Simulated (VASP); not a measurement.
Level of theory: LDA (Ceperley-Alder, Perdew-Zunger), VASP's LDA PAW potentials (set 64) (plane waves; VASP).

A VASP calculation is set up with these files.

INCAR:
```
SYSTEM = AlCl3
PREC = Accurate; ENCUT = 400; LREAL = .FALSE.
LASPH = .TRUE.
EDIFF = 1E-7; NELM = 100; ALGO = Normal
ISMEAR = -5
ISIF = 2
LWAVE = .FALSE.; LCHARG = .TRUE.; LORBIT = 11
NEDOS = 601
LEFG = .TRUE.
```

File KPOINTS:
```
Automatic mesh
0
Gamma
5 5 5
0 0 0
```

POSCAR:
```
AlCl3
1
    5.0604450598     2.9223211397    -0.0014006530
    5.0604450598    -2.9223211397     0.0014006530
    0.0000000000    -1.8998978522    -5.6672185754
Al Cl
2 6
Direct
  0.8336345895   0.8336345895   0.0000000000
  0.1663654105   0.1663654105   0.0000000000
  0.7801832451   0.2198167549   0.7665777034
  0.2198167549   0.7801832451   0.2334222966
  0.4249615992   0.9296313872   0.7684486554
  0.9296313872   0.4249615992   0.2315513446
  0.5750384008   0.0703686128   0.2315513446
  0.0703686128   0.5750384008   0.7684486554
```

POTCAR, in this order: Al Cl (LDA.64 set). Program: vasp_std.

Output

File OUTCAR:
```
 ion  position               nearest neighbor table
   1  0.834  0.834  0.000-   3 2.30   4 2.30   7 2.30   8 2.30   5 2.30   6 2.30
   2  0.166  0.166  0.000-   3 2.30   4 2.30   5 2.30   6 2.30   7 2.30   8 2.30
   3  0.780  0.220  0.767-   1 2.30   2 2.30
   4  0.220  0.780  0.233-   1 2.30   2 2.30
   5  0.425  0.930  0.768-   2 2.30   1 2.30
   6  0.930  0.425  0.232-   2 2.30   1 2.30
   7  0.575  0.070  0.232-   1 2.30   2 2.30
   8  0.070  0.575  0.768-   1 2.30   2 2.30
  LATTYP: Found a base centered monoclinic cell.
 ALAT       =     5.8446429507
 B/A-ratio  =     1.7316524217
 C/A-ratio  =     1.0226809293
 COS(beta)  =    -0.3174027665
 Subroutine PRICEL returns:
 Original cell was already a primitive cell.
 Subroutine GETGRP returns: Found  4 space group operations
The static configuration has the point symmetry C_2h.
The dynamic configuration has the point symmetry C_2h.
 Subroutine INISYM returns: Found  4 space group operations
 Subroutine IBZKPT returns following result:
 Found     39 irreducible k-points:

 Following reciprocal coordinates:
            Coordinates               Weight
  0.000000  0.000000  0.000000      1.000000
  0.200000  0.000000  0.000000      4.000000
  0.400000  0.000000  0.000000      4.000000
  0.200000  0.200000  0.000000      2.000000
  0.400000  0.200000  0.000000      4.000000
 -0.400000  0.200000 -0.000000      4.000000
 -0.200000  0.200000  0.000000      2.000000
  0.400000  0.400000  0.000000      2.000000
 -0.400000  0.400000  0.000000      2.000000
  0.000000  0.000000  0.200000      2.000000
  0.200000  0.000000  0.200000      4.000000
  0.400000  0.000000  0.200000      4.000000
 -0.400000  0.000000  0.200000      4.000000
 -0.200000 -0.000000  0.200000      4.000000
  0.200000  0.200000  0.200000      4.000000
  0.400000  0.200000  0.200000      4.000000
 -0.400000  0.200000  0.200000      4.000000
 -0.200000  0.200000  0.200000      2.000000
  0.200000  0.400000  0.200000      4.000000
  0.400000  0.400000  0.200000      4.000000
 -0.400000  0.400000  0.200000      2.000000
  0.200000 -0.400000  0.200000      4.000000
  0.400000 -0.400000  0.200000      2.000000
  0.200000 -0.200000  0.200000      2.000000
  0.000000 -0.000000  0.400000      2.000000
  0.200000  0.000000  0.400000      4.000000
  0.400000  0.000000  0.400000      4.000000
 -0.400000  0.000000  0.400000      4.000000
 -0.200000 -0.000000  0.400000      4.000000
  0.200000  0.200000  0.400000      4.000000
  0.400000  0.200000  0.400000      4.000000
 -0.400000  0.200000  0.400000      4.000000
 -0.200000  0.200000  0.400000      2.000000
  0.200000  0.400000  0.400000      4.000000
  0.400000  0.400000  0.400000      4.000000
 -0.400000  0.400000  0.400000      2.000000
  0.200000 -0.400000  0.400000      4.000000
  0.400000 -0.400000  0.400000      2.000000
  0.200000 -0.200000  0.400000      2.000000
   k-points           NKPTS =     39   k-points in BZ     NKDIM =     39   number of bands    NBANDS=     29
   number of dos      NEDOS =    601   number of ions     NIONS =      8
   total plane-waves  NPLWV =  64000
   dimension x,y,z NGX =    40 NGY =   40 NGZ =   40
   dimension x,y,z NGXF=    80 NGYF=   80 NGZF=   80
   ions per type =               2   6
   PREC   = accura    normal or accurate (medium, high low for compatibility)
   ISTART =      0    job   : 0-new  1-cont  2-samecut
   ICHARG =      2    charge: 1-file 2-atom 10-const
   ISPIN  =      1    spin polarized calculation?
   LNONCOLLINEAR =      F non collinear calculations
...
```

File OSZICAR:
```
       N       E                     dE             d eps       ncg     rms          rms(c)
DAV:   1     0.283282274162E+03    0.28328E+03   -0.18565E+04  2262   0.117E+03
DAV:   2    -0.132008140051E+02   -0.29648E+03   -0.28845E+03  3070   0.236E+02
DAV:   3    -0.348409448704E+02   -0.21640E+02   -0.21548E+02  2647   0.763E+01
DAV:   4    -0.352408878286E+02   -0.39994E+00   -0.39930E+00  2759   0.120E+01
DAV:   5    -0.352510078095E+02   -0.10120E-01   -0.10116E-01  2642   0.191E+00    0.123E+01
DAV:   6    -0.346067316289E+02    0.64428E+00   -0.11428E+00  2642   0.464E+00    0.743E+00
DAV:   7    -0.345028458618E+02    0.10389E+00   -0.59172E-01  2632   0.335E+00    0.224E+00
DAV:   8    -0.344950606240E+02    0.77852E-02   -0.61025E-02  2652   0.124E+00    0.557E-01
DAV:   9    -0.344948594594E+02    0.20116E-03   -0.25674E-03  2637   0.274E-01    0.162E-01
DAV:  10    -0.344947233873E+02    0.13607E-03   -0.10624E-03  2652   0.155E-01    0.721E-02
DAV:  11    -0.344947141368E+02    0.92505E-05   -0.43281E-05  2652   0.394E-02    0.149E-02
DAV:  12    -0.344947155922E+02   -0.14554E-05   -0.12804E-05  2652   0.174E-02    0.185E-02
DAV:  13    -0.344947152682E+02    0.32405E-06   -0.24626E-06  2647   0.874E-03    0.266E-03
DAV:  14    -0.344947152846E+02   -0.16433E-07   -0.26705E-07  2108   0.303E-03
   1 F= -.34494715E+02 E0= -.34494715E+02  d E =0.000000E+00
```

### OUTCAR
```
------------------------ aborting loop because EDIFF is reached ----------------------------------------
  FORCE on cell =-STRESS in cart. coord.  units (eV):
  Direction    XX          YY          ZZ          XY          YZ          ZX
  --------------------------------------------------------------------------------------
  Total       -0.0671830     -0.0851080      0.0578538      0.0000000     -0.0145703      0.0000000
  in kB       -0.6420720     -0.8133825      0.5529117      0.0000000     -0.1392491      0.0000000
  external PRESSURE =      -0.3008476 kB  Pullay stress =       0.0000000 kB
  volume of cell :      167.64
      direct lattice vectors                 reciprocal lattice vectors
     5.060445060  2.922321140 -0.001400653     0.098805539  0.171069382 -0.057349888
     5.060445060 -2.922321140  0.001400653     0.098805539 -0.171069382  0.057349888
     0.000000000 -1.899897852 -5.667218575     0.000000000 -0.000084560 -0.176425054
  FREE ENERGIE OF THE ION-ELECTRON SYSTEM (eV)
  ---------------------------------------------------
  free  energy   TOTEN  =       -34.4947152846 eV

  energy  without entropy=      -34.4947152846  energy(sigma->0) =      -34.49471528

 total charge

# of ion       s       p       d       tot
------------------------------------------
    1        0.323   0.349   0.000   0.672
    2        0.323   0.349   0.000   0.672
    3        1.599   3.541   0.000   5.139
    4        1.599   3.541   0.000   5.139
    5        1.599   3.541   0.000   5.140
    6        1.599   3.541   0.000   5.140
    7        1.599   3.541   0.000   5.140
    8        1.599   3.541   0.000   5.140
--------------------------------------------------
tot         10.239  21.945   0.000  32.184

 Electric field gradients after diagonalization (V/A^2)
 (convention: |V_zz| > |V_xx| > |V_yy|)
----------------------------------------------------------------------
 ion       V_xx      V_yy      V_zz     asymmetry (V_yy - V_xx)/ V_zz
----------------------------------------------------------------------
   1      -0.299    -0.291     0.590       0.014
   2      -0.299    -0.291     0.590       0.014
   3      89.674    25.600  -115.274       0.556
   4      89.674    25.600  -115.274       0.556
   5      90.838    23.988  -114.826       0.582
   6      90.838    23.988  -114.826       0.582
   7      90.838    23.988  -114.826       0.582
   8      90.838    23.988  -114.826       0.582
```
(Selected blocks of OUTCAR.)

### OUTCAR
```
 val. band max:        1.5416675115   @ k =   0.4000   0.4000   0.0000

 cond. band min:       6.5853777837   @ k =  -0.4000   0.0000   0.4000


 Fermi energy:         1.5546627744

 k-point     1 :       0.0000    0.0000    0.0000
  band No.  band energies     occupation
      1     -13.4681      2.00000
      2     -12.1035      2.00000
      3     -11.9172      2.00000
      4     -11.9160      2.00000
      5     -11.6106      2.00000
      6     -11.6049      2.00000
      7      -4.2527      2.00000
      8      -3.4110      2.00000
      9      -2.4239      2.00000
     10      -2.2889      2.00000
     11      -2.0556      2.00000
     12      -1.8296      2.00000
     13      -1.6263      2.00000
     14      -0.7108      2.00000
     15      -0.1923      2.00000
     16       0.0706      2.00000
     17       0.2076      2.00000
     18       0.3837      2.00000
     19       0.4827      2.00000
     20       1.0818      2.00000
     21       1.1679      2.00000
     22       1.3347      2.00000
     23       1.3446      2.00000
     24       1.4134      2.00000
     25       6.8584      0.00000
     26       6.9621      0.00000
     27       8.4473      0.00000
     28       9.3405      0.00000
     29       9.7695      0.00000

 k-point     2 :       0.2000    0.0000    0.0000
  band No.  band energies     occupation
      1     -13.3519      2.00000
      2     -12.0942      2.00000
      3     -12.0520      2.00000
      4     -11.9587      2.00000
      5     -11.6287      2.00000
      6     -11.6175      2.00000
      7      -4.0913      2.00000
      8      -3.3238      2.00000
      9      -2.5146      2.00000
     10      -2.2538      2.00000
     11      -1.9904      2.00000
     12      -1.7880      2.00000
     13      -1.2362      2.00000
     14      -0.4960      2.00000
     15      -0.3173      2.00000
     16      -0.0276      2.00000
     17       0.2547      2.00000
     18       0.4223      2.00000
     19       0.4705      2.00000
...
```

The compound is AlCl3 in the sg12 structure. It was relaxed first, which changed the volume by -5 %.
